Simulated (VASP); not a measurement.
These are PBE GGA with D3 dispersion (Becke-Johnson damping), VASP's PBE PAW potentials (set 64) (plane waves; VASP) values and carry that method's errors.

VASP input:

File POSCAR:
```
Bi2Te3 monolayer
1
    4.3598444161    -0.0000000000     0.0000000000
   -2.1799222081     3.7757357619    -0.0000000000
    0.0000000000     0.0000000000    23.6934812172
Bi Te
2 3
Direct
  0.3333330000   0.6666670000   0.4134789193
  0.0000000000   0.0000000000   0.5865210807
  0.0000000000   0.0000000000   0.3400782985
  0.6666670000   0.3333330000   0.5000000000
  0.3333330000   0.6666670000   0.6599217015
```

### INCAR
```
SYSTEM = Bi2Te3 monolayer
PREC = Normal
ENCUT = 400
EDIFF = 1E-6
NELM = 100
ALGO = Normal
LREAL = .FALSE.
LASPH = .TRUE.
ISMEAR = 0
SIGMA = 0.05
GGA = PE
IVDW = 12
LMAXMIX = 4
LWAVE = .FALSE.
LCHARG = .FALSE.
NELMIN = 4
LVHAR = .TRUE.
LORBIT = 11
```

### KPOINTS
```
Automatic mesh
0
Gamma
12 12 1
0 0 0
```

POTCAR, in this order: Bi_d Te (PBE.64 set). Program: vasp_std. Read from the step before: WAVECAR.

The run wrote:

**OSZICAR**
```
       N       E                     dE             d eps       ncg     rms          rms(c)
DAV:   1    -0.183346701391E+02   -0.18335E+02   -0.44233E-03  1068   0.881E-01    0.635E-03
DAV:   2    -0.183346690983E+02    0.10407E-05   -0.57068E-06  1264   0.239E-02    0.277E-03
DAV:   3    -0.183346691103E+02   -0.11939E-07   -0.62800E-07   608   0.528E-03    0.190E-03
DAV:   4    -0.183346695052E+02   -0.39491E-06   -0.15265E-07   568   0.357E-03
   1 F= -.20112439E+02 E0= -.20112439E+02  d E =-.176775E-11
```

File OUTCAR:
```
------------------------ aborting loop because EDIFF is reached ----------------------------------------
 Edisp (eV)   -1.77777
  FORCE on cell =-STRESS in cart. coord.  units (eV):
  Direction    XX          YY          ZZ          XY          YZ          ZX
  --------------------------------------------------------------------------------------
  Total      -0.25517    -0.25517    -0.23006     0.00000     0.00000    -0.00000
  in kB      -1.04818    -1.04818    -0.94503     0.00000     0.00000    -0.00000
  external pressure =       -1.01 kB  Pullay stress =        0.00 kB
  volume of cell :      390.03
      direct lattice vectors                 reciprocal lattice vectors
     4.359844416  0.000000000  0.000000000     0.229365983  0.132424521  0.000000000
    -2.179922208  3.775735762  0.000000000     0.000000000  0.264849042  0.000000000
     0.000000000  0.000000000 23.693481217     0.000000000  0.000000000  0.042205702
 POSITION                                       TOTAL-FORCE (eV/Angst)
 -----------------------------------------------------------------------------------
     -0.00000      2.51716      9.79676         0.000000     -0.000000      0.008857
      0.00000      0.00000     13.89673        -0.000000      0.000000     -0.008857
      0.00000      0.00000      8.05764        -0.000000      0.000000      0.016871
      2.17992      1.25858     11.84674         0.000000      0.000000     -0.000000
     -0.00000      2.51716     15.63584         0.000000     -0.000000     -0.016871
 -----------------------------------------------------------------------------------
    total drift:                                0.002321     -0.001340      0.000690
  FREE ENERGIE OF THE ION-ELECTRON SYSTEM (eV)
  ---------------------------------------------------
  free  energy   TOTEN  =       -20.1124394314 eV

  energy  without entropy=      -20.1124394314  energy(sigma->0) =      -20.11243943

 total charge

# of ion       s       p       d       tot
------------------------------------------
    1        1.605   1.116   9.949  12.670
    2        1.605   1.116   9.949  12.670
    3        1.395   1.939   0.018   3.352
    4        1.381   1.988   0.022   3.391
    5        1.395   1.939   0.018   3.352
--------------------------------------------------
tot          7.380   8.098  19.956  35.434
```
(Selected blocks of OUTCAR.)

The cell is a sheet with vacuum, built from Bi2Te3 (tetradymite).
